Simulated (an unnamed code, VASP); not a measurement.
# Two plane-wave programs on NbTeS

```
CELL_PARAMETERS angstrom
3.62724 0.00000 0.00000
-1.81362 3.14128 0.00000
0.00000 0.00000 32.00000
ATOMIC_POSITIONS crystal
Nb 0.00000 0.00000 0.50600
S 0.33333 0.66667 0.54815
Te 0.33333 0.66667 0.44585
```

Change from the starting cell: biaxial strain +0.040, atoms relaxed.

Alike in both runs: functional PBE; dispersion D3(BJ); k mesh 15 × 15 × 1; occupations gaussian, width 0.1 eV; no spin polarisation.

The unnamed code relaxed the structure, and its values are those at the end. VASP's run is a single point on that final structure, the one shown.

|  | VASP | unnamed code |
| --- | --- | --- |
| version | VASP 6.6.1 | unnamed code |
| potentials or method | VASP PAW PBE potentials, release 64 (Nb_sv, S, Te) | scalar-relativistic, plane waves, PAW |
| plane-wave cutoff (eV) | 520 | 420 |
| valence electrons in the cell | 25 | 35 |

```tsv
	VASP	unnamed code	unnamed code less VASP
gap on the k mesh at the Fermi level (eV)	none	none	-
rms of the force components (eV/Å)	0.009	0.002	-0.0061
work function, face that differs most (eV)	5.07	5.06	-0.011
```

A gap of «none» marks a metal or a gap that the smearing closes. The functional is the same, so the differences come from potentials, cutoffs and numerics. The two sets of potentials don't hold the same shells in valence. The unnamed code warned: «stress_scf_threshold_loose».

Spin-orbit coupling is left out, which matters for the levels of Te.
